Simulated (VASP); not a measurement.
# Si (a cell with a defect) in VASP: notebook

Runs on Si (a cell with a defect). Level: LDA. Tasks: single point.

Everything below comes from runs of VASP 6.6.1. Logs are shortened: lines on timing, memory, paths and dates and some standing lists are left out, and cuts for length are marked.

## (1) The cell of the first run

The cell holds a defect, 63 atoms: a = 10.860 Å, b = 10.860 Å, c = 10.860 Å, α = 90.00°, β = 90.00°, γ = 90.00°.

## (2) Single point, LDA, collinear spin, zero start

Input file INCAR:

```
SYSTEM = Si
ALGO = Normal
EDIFF = 1E-7
ENCUT = 520
ISIF = 2
ISMEAR = -1
ISPIN = 2
LASPH = .True.
LCHARG = .False.
LORBIT = 11
LREAL = Auto
LWAVE = .False.
MAGMOM = 0 0 0 0 0 0 0 0 0 0 0 0 0 0 0 0 0 0 0 0 0 0 0 0 0 0 0 0 0 0 0 0 0 0 0 0 0 0 0 0 0 0 0 0 0 0 0 0 0 0 0 0 0 0 0 0 0 0 0 0 0 0 0
NBANDS = 167
NELECT = 251.0
NELM = 150
PREC = Accurate
SIGMA = 0.05
```

Input file KPOINTS:

```
k-points
0
Gamma
  1 1 1
  0 0 0
```

Input file POSCAR:

```
Si
1.0
   10.8600000000      0.0000000000      0.0000000000
    0.0000000000     10.8600000000      0.0000000000
    0.0000000000      0.0000000000     10.8600000000
Si
63
Direct
    0.4994260589     -0.0001033149      0.0012124309
    0.6252104052      0.1252666667      0.1251205341
    0.7500323204      0.2498324125      0.0002604972
    0.8758175875      0.3744153775      0.1253368324
    0.7489325046     -0.0001706262      0.2509633517
    0.8768880295      0.1247346225      0.3761585635
   -0.0065767035     -0.0066665746      0.0024855433
    0.1239696133      0.1236891344      0.1254492634
    0.2519942910      0.2519670350      0.0002493554
    0.3825511971      0.3823937385      0.1227220074
    0.5134789134      0.5130751381     -0.0022736648
    0.6656181400      0.6632323204      0.0862849908
    0.8657096685      0.8655373849      0.1280602210
    0.2504039595      0.0006418048      0.2509908840
    0.3761074586      0.1273903315      0.3741149171
    0.5016113260      0.2531259669      0.2485312155
    0.6274753223      0.3827836096      0.3671953959
    0.7530873849      0.5130397790      0.2368817680
    0.8758026703      0.6246573665      0.3754614180
    0.4988505525      0.0005635359      0.5000068140
    0.6245361878      0.1243228361      0.6256443831
    0.7497224678      0.2523064457      0.4976827808
    0.8769755064      0.3738525783      0.6251547882
    0.7478578269     -0.0056081952      0.7556026703
    0.8731968692      0.1220562615      0.8770500000
    0.0001083794      0.4989750460      0.0012306630
    0.1254718232      0.6248593002      0.1250589319
    0.2500681400      0.7497139042      0.0002179558
    0.3751658379      0.8750532228      0.1251674954
    0.0009175875      0.2496696133      0.2513969613
    0.1276361878      0.3757220994      0.3742313076
    0.2532220994      0.5013500000      0.2486206262
    0.3824102210      0.6272226519      0.3677299263
    0.5134432781      0.7520630755      0.2368877532
    0.6249026703      0.8751623389      0.3753177716
   -0.0010976980     -0.0014199816      0.5028137201
    0.1249789134      0.1246201657      0.6253094843
    0.2502450276      0.2499021179      0.5000308471
    0.3760794659      0.3758073665      0.6225795580
    0.5015899632      0.5014147330      0.4968774401
    0.6252290976      0.6248163904      0.6247010129
    0.7500387661      0.7496770718      0.5001186004
    0.8731566298      0.8728646409      0.6279734807
    0.2473091160     -0.0015015654      0.7514476980
    0.3740404236      0.1246989871      0.8733621547
    0.4987672192      0.2498586556      0.7494095764
    0.6248860958      0.3745533149      0.8746974217
    0.7489442910      0.4989379374      0.7501117864
    0.8653048803      0.6218519337      0.8848490792
    0.0001116943      0.7487418969      0.2509016575
    0.1251188766      0.8769650092      0.3758500921
    0.0009550645      0.4986672192      0.5002325967
    0.1238023020      0.6245824125      0.6264446593
    0.2518802947      0.7497701657      0.4981355433
    0.3740962247      0.8766767035      0.6252225599
   -0.0010594843      0.2471723757      0.7513252302
    0.1251524862      0.3741016575      0.8729829650
    0.2503673112      0.4989872928      0.7492900552
    0.3751561694      0.6248116943      0.8748178637
    0.4994470534      0.7487731123      0.7500365562
    0.6220779926      0.8674015654      0.8825767956
   -0.0068454880      0.7474393186      0.7569345304
    0.1219919890      0.8727818600      0.8771777164
```

Potentials or basis: VASP PAW LDA potentials, release 64 (Si).

Launch:

```console
$ cat potpaw_LDA.64/Si/POTCAR > POTCAR
$ mpirun -np 1 vasp_gam > vasp.out
```

OUTCAR:

```text
SYSTEM = Si
   EDIFF = 1E-7
   ENCUT = 520
   ISIF = 2
   ISMEAR = -1
   ISPIN = 2
   LASPH = .True.
   LORBIT = 11
   LREAL = Auto
   NELECT = 251.0
   NELM = 150
   PREC = Accurate

 ion  position               nearest neighbor table
   1  0.499  1.000  0.001-  29 2.34  61 2.35   2 2.35  45 2.37
   2  0.625  0.125  0.125-   3 2.35  16 2.35   5 2.35   1 2.35
   3  0.750  0.250  0.000-  25 2.35   2 2.35  47 2.35   4 2.35
   4  0.876  0.374  0.125-  26 2.34  18 2.35   3 2.35  30 2.36
   5  0.749  1.000  0.251-  35 2.34  13 2.35   2 2.35   6 2.37
   6  0.877  0.125  0.376-  30 2.34  36 2.35  22 2.36   5 2.37
   7  0.993  0.993  0.002-  25 2.35  63 2.35  13 2.39   8 2.41
   8  0.124  0.124  0.125-  30 2.35  14 2.35   9 2.39   7 2.41
   9  0.252  0.252  0.000-  45 2.36  57 2.36   8 2.39  10 2.41
  10  0.383  0.382  0.123-  16 2.35  32 2.35   9 2.41  11 2.42
  11  0.513  0.513  0.998-  59 2.35  47 2.35  10 2.42  12 2.51
  12  0.666  0.663  0.086-  18 2.50  11 2.51  34 2.52  49 3.11  13 3.12
  13  0.866  0.866  0.128-   5 2.35  50 2.35   7 2.39  12 3.12
  14  0.250  0.001  0.251-  51 2.34   8 2.35  15 2.36  29 2.36
  15  0.376  0.127  0.374-  38 2.35  20 2.35  14 2.36  16 2.36
  16  0.502  0.253  0.249-  10 2.35  17 2.35   2 2.35  15 2.36
  17  0.627  0.383  0.367-  16 2.35  40 2.35  22 2.40  18 2.42
  18  0.753  0.513  0.237-   4 2.35  19 2.35  17 2.42  12 2.50
[... 40 lines left out ...]
  59  0.375  0.625  0.875-  60 2.34  11 2.35  28 2.35  58 2.36
  60  0.499  0.749  0.750-  59 2.34  61 2.35  41 2.35  55 2.37
  61  0.622  0.867  0.883-   1 2.35  60 2.35  24 2.38
  62  0.993  0.747  0.757-  43 2.35  63 2.35  49 2.39  53 2.41
  63  0.122  0.873  0.877-  28 2.35   7 2.35  62 2.35  44 2.36

  LATTYP: Found a simple cubic cell.
 ALAT       =    10.8600000000

  Lattice vectors:

 A1 = (  10.8600000000,   0.0000000000,   0.0000000000)
 A2 = (   0.0000000000,  10.8600000000,   0.0000000000)
 A3 = (   0.0000000000,   0.0000000000,  10.8600000000)

Analysis of symmetry for initial positions (statically):
=====================================================================
 Subroutine PRICEL returns:
 Original cell was already a primitive cell.

 Routine SETGRP: Setting up the symmetry group for a
 simple cubic supercell.

 Subroutine GETGRP returns: Found  1 space group operations
 (whereof  1 operations were pure point group operations)
 out of a pool of 48 trial point group operations.

The static configuration has the point symmetry C_1 .

Analysis of symmetry for dynamics (positions and initial velocities):
=====================================================================
 Subroutine PRICEL returns:
 Original cell was already a primitive cell.

 Routine SETGRP: Setting up the symmetry group for a
 simple cubic supercell.

 Subroutine GETGRP returns: Found  1 space group operations
 (whereof  1 operations were pure point group operations)
 out of a pool of 48 trial point group operations.

The dynamic configuration has the point symmetry C_1 .

Analysis of structural, dynamic, and magnetic symmetry:
=====================================================================
 Subroutine PRICEL returns:
 Original cell was already a primitive cell.

 Routine SETGRP: Setting up the symmetry group for a
 simple cubic supercell.

 Subroutine GETGRP returns: Found  1 space group operations
 (whereof  1 operations were pure point group operations)
 out of a pool of 48 trial point group operations.

The overall configuration has the point symmetry C_1 .

 Subroutine INISYM returns: Found  1 space group operations
 (whereof  1 operations are pure point group operations),
 and found     1 'primitive' translations

----------------------------------------------------------------------------------------

                                     Primitive cell

  volume of cell :    1280.8241

  direct lattice vectors                    reciprocal lattice vectors
    10.860000000  0.000000000  0.000000000     0.092081031  0.000000000  0.000000000
[... 43 lines left out ...]
  ---------------------------------------------------
  free energy    TOTEN  =      -371.23981589 eV

  energy without entropy =     -371.09916426  energy(sigma->0) =     -371.16949007

 E-fermi :   6.0493     XC(G=0):  -9.5338

 val. band max:        5.3884525309   @ k =   0.0000   0.0000   0.0000
 cond. band min:       6.1141695904   @ k =   0.0000   0.0000   0.0000
 fundamental gap:      0.7257170595
 Fermi energy:         6.0493474298

 spin component 1

 k-point     1 :       0.0000    0.0000    0.0000
  band No.  band energies     occupation
      1      -6.2306      1.00000
      2      -5.1904      1.00000
      3      -5.1887      1.00000
      4      -5.1625      1.00000
      5      -5.1618      1.00000
      6      -5.1361      1.00000
[... 129 lines left out ...]
    136       6.7374      0.00000
    137       6.7774      0.00000
 Fermi energy:         6.0493474298

 spin component 2

 k-point     1 :       0.0000    0.0000    0.0000
  band No.  band energies     occupation
      1      -6.2306      1.00000
      2      -5.1904      1.00000
      3      -5.1887      1.00000
      4      -5.1625      1.00000
      5      -5.1618      1.00000
      6      -5.1361      1.00000
[... 129 lines left out ...]
    136       6.7374      0.00000
    137       6.7774      0.00000
 [bands above 137 left out]

------------------------ aborting loop because EDIFF is reached ----------------------------------------

  FORCE on cell =-STRESS in cart. coord.  units (eV):
  Direction    XX          YY          ZZ          XY          YZ          ZX
  --------------------------------------------------------------------------------------
  -------------------------------------------------------------------------------------
  Total      -26.0952508    -25.6932082    -25.7788276     -3.5167031      3.0367297      3.6159868
  in kB      -32.6424376    -32.1395242    -32.2466252     -4.3990289      3.7986322      4.5232224
  external PRESSURE =     -32.3428623 kB  Pullay stress =       0.0000000 kB

 VOLUME and BASIS-vectors are now :
 -----------------------------------------------------------------------------
  energy-cutoff  :      520.00
  volume of cell :     1280.82
      direct lattice vectors                 reciprocal lattice vectors
    10.860000000  0.000000000  0.000000000     0.092081031  0.000000000  0.000000000
     0.000000000 10.860000000  0.000000000     0.000000000  0.092081031  0.000000000
     0.000000000  0.000000000 10.860000000     0.000000000  0.000000000  0.092081031

 POSITION                                       TOTAL-FORCE (eV/Angst)
 -----------------------------------------------------------------------------------
      5.42377     10.85888      0.01317        -0.003023      0.013021      0.000802
      6.78979      1.36040      1.35881        -0.004006      0.003952     -0.001119
      8.14535      2.71318      0.00283         0.004321      0.004513      0.001597
      9.51138      4.06615      1.36116         0.001549     -0.003275      0.005145
      8.13341     10.85815      2.72546        -0.001262      0.009081      0.001568
      9.52300      1.35462      4.08508         0.005606      0.002266     -0.004297
[... 55 lines left out ...]
     10.78566      8.11719      8.22031         0.036116      0.017818     -0.035229
      1.32483      9.47841      9.52615         0.016780      0.006049     -0.006365
 -----------------------------------------------------------------------------------
    total drift:                                0.008037     -0.009994      0.012045

  FREE ENERGIE OF THE ION-ELECTRON SYSTEM (eV)
  ---------------------------------------------------
  free  energy   TOTEN  =      -371.2398158886 eV

  energy  without entropy=     -371.0991642592  energy(sigma->0) =     -371.16949007

 total charge

# of ion       s       p       d       tot
------------------------------------------
    1        0.749   0.953   0.000   1.702
    2        0.745   0.963   0.000   1.707
    3        0.744   0.964   0.000   1.708
    4        0.747   0.962   0.000   1.709
    5        0.749   0.953   0.000   1.702
    6        0.751   0.947   0.000   1.697
[... 55 lines left out ...]
   62        0.750   0.932   0.000   1.682
   63        0.746   0.960   0.000   1.706
--------------------------------------------------
tot         47.318  59.280   0.000 106.598

 magnetization (x)

# of ion       s       p       d       tot
------------------------------------------
    1        0.000   0.000   0.000   0.000
    2        0.000   0.000   0.000   0.000
    3       -0.000   0.000   0.000   0.000
    4        0.000  -0.000   0.000   0.000
    5        0.000  -0.000   0.000  -0.000
    6        0.000  -0.000   0.000  -0.000
[... 55 lines left out ...]
   62       -0.000  -0.000   0.000  -0.000
   63       -0.000  -0.000   0.000  -0.000
--------------------------------------------------
tot         -0.000  -0.000   0.000  -0.000
```

It took 14 min on 1 thread of Intel Xeon Platinum 8259CL at 2.50GHz (Skylake/Cascade Lake), shared host; peak memory 0.89 GiB.

Results:

```yaml
Free_energy: -371.2398 eV
Largest_force: 0.508 eV/Å
Net_moment: 0.00 μB per cell
Valence_electrons_inside_the_program's_atomic_spheres: Si 1.70, 1.71, 1.68, 1.66, 1.55, 1.64, 1.69 (each value once)
```

Forces in eV/Å, atoms in the order of the input:
```
Si  -0.003  0.013  0.001
Si  -0.004  0.004 -0.001
Si   0.004  0.005  0.002
Si   0.002 -0.003  0.005
Si  -0.001  0.009  0.002
Si   0.006  0.002 -0.004
Si   0.036  0.034 -0.016
Si   0.013  0.011  0.003
Si   0.008  0.007 -0.002
Si  -0.005 -0.004  0.012
Si  -0.020 -0.021 -0.003
Si  -0.304 -0.286  0.290
Si   0.059  0.061 -0.008
Si   0.006 -0.002 -0.007
Si  -0.002 -0.001 -0.001
Si  -0.002 -0.002  0.002
Si  -0.016 -0.014  0.014
Si   0.010 -0.036  0.035
Si   0.000 -0.004  0.002
Si   0.008  0.000 -0.007
Si  -0.005  0.010 -0.010
Si   0.004  0.005 -0.006
Si   0.005  0.005 -0.001
Si   0.019  0.037 -0.037
Si   0.006  0.018 -0.006
Si   0.006  0.002  0.003
Si   0.001  0.001  0.000
Si   0.008 -0.001 -0.001
Si   0.000 -0.002  0.000
Si   0.000  0.008 -0.010
Si  -0.002  0.001 -0.001
Si   0.001 -0.003  0.003
Si  -0.001 -0.010  0.000
Si  -0.014  0.001  0.015
Si  -0.002 -0.002 -0.004
Si   0.002  0.002 -0.005
Si   0.003  0.007 -0.006
Si   0.007 -0.001  0.000
Si  -0.002  0.001  0.001
Si  -0.002 -0.002  0.002
Si  -0.004  0.002 -0.004
Si   0.005 -0.001 -0.004
Si   0.006  0.006 -0.018
Si   0.004  0.001 -0.001
Si   0.003  0.004 -0.007
Si   0.009  0.008  0.000
Si  -0.002  0.003  0.001
Si  -0.002 -0.001 -0.008
Si   0.056  0.008 -0.057
Si   0.007 -0.004 -0.002
Si   0.001  0.003 -0.005
Si  -0.001  0.009 -0.007
Si   0.013 -0.004 -0.011
Si   0.009  0.003 -0.008
Si   0.003  0.006 -0.003
Si   0.002  0.005 -0.002
Si   0.001  0.004 -0.003
Si   0.006  0.007  0.003
Si  -0.001  0.000  0.003
Si  -0.003 -0.001 -0.012
Si   0.007  0.067 -0.066
Si   0.036  0.018 -0.035
Si   0.017  0.006 -0.006
```

Caveat: the k points lie up to 0.58 Å⁻¹ apart; the cell carries a net charge on a neutralising background, which shifts energy and pressure; the cell is charged against a uniform background, so pressure and absolute levels hang on convention; no moment was typed at the start, so none could form.

[end of part 1 of 2]
